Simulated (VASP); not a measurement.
Given:

```
Bi
1.0
    3.65003    -2.13614    -0.08689
    3.65003     2.13614    -0.08689
    2.48346     0.00000     3.42430
Bi
2
Direct
  0.25332   0.25332   0.25332
  0.74668   0.74668   0.74668
```

These are PBE GGA, VASP's PBE PAW potentials (set 64) (plane waves; VASP) values and carry that method's errors. Settings: 500 eV cut-off, 11×11×11 Γ-centred mesh, first-order Methfessel-Paxton smearing of 0.10 eV, potentials Bi_d.

Question: The ions, cell shape and volume at an external pressure of 20.0 GPa are relaxed. What does this cell relax into?

Answer: 
```
Bi
1.0
    3.66967    -2.14710    -0.08704
    3.66967     2.14710    -0.08704
    2.49710     0.00000     3.44217
Bi
2
Cartesian
  2.49098   0.00000   0.82761
  7.34545   0.00000   2.44048
```
Space group R-3m (166), at a tolerance of 0.03 Å.

Question: How do energy and volume change from the first to the last step?

Answer: The energy (σ→0) changes by -56.0 meV/atom and the volume by +1.6 %, in 4 ionic steps.

| step | E(σ→0) (eV) | max force (eV/Å) | pressure (GPa) | volume (Å³) |
|---|---|---|---|---|
| 1 | -6.8290 | 0.051 | 21.99 | 54.32 |
| 2 | -7.1469 | 0.038 | 15.96 | 57.02 |
| 3 | -6.9390 | 0.020 | 20.00 | 55.16 |
| 4 | -6.9411 | 0.019 | 19.96 | 55.18 |

The compound is Bi in the a7 structure. This run relaxes it under an external pressure of 20 GPa, without spin-orbit coupling. The cell is hypothetical at this pressure, where real bismuth is body-centred cubic. Symmetry was kept, so distortions that lower it aren't found.
